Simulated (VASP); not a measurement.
All values below come from PBEsol GGA, VASP's PBE PAW potentials (set 64) (plane waves; VASP). For the alloy's cell: Settings: 400 eV cut-off, 4×4×8 Γ-centred mesh, tetrahedra with Blöchl corrections, potentials Si Ge_d. The two-atom cells of the end members had denser Γ-centred meshes: 13×13×13 for Ge and 9×9×9 for Si.

| end member | E (eV/atom) | V (Å³/atom) | gap (eV) |
|---|---|---|---|
| Ge (diamond) | -4.9367 | 22.71 | 0.00 |
| Si (diamond) | -5.7459 | 20.08 | 0.46 |

An ordered cell with a fraction 0.25 of the second end member relaxes to

```xyz
8
Lattice="-0.0021 5.6002 5.5960 5.6002 -0.0021 5.5960 2.7991 2.7991 0.0000" Properties=species:S:1:pos:R:3 pbc="T T T"
Si     2.7991     2.7991     0.0302
Si     1.3995     1.3995     1.3687
Ge     2.7828     0.0162     2.7821
Ge     4.2170     1.3812     4.2129
Ge     0.0162     2.7828     2.7821
Ge     1.3812     4.2170     4.2129
Ge     2.7991     2.7991     5.5943
Ge     4.1986     4.1986     6.9967
```

Q: Estimate the mixing energy, the deviation from a linear volume and the gap.

A: Its energy is -5.1247 eV/atom, so the mixing energy is 14 meV/atom as computed. The alloy's k-mesh is coarser than those of the end members, and so small a difference can hold a sizeable mesh error: take it as rough. The volume of 21.94 Å³/atom lies -0.5 % from the linear mean. The cell is gapped, 0.16 eV.
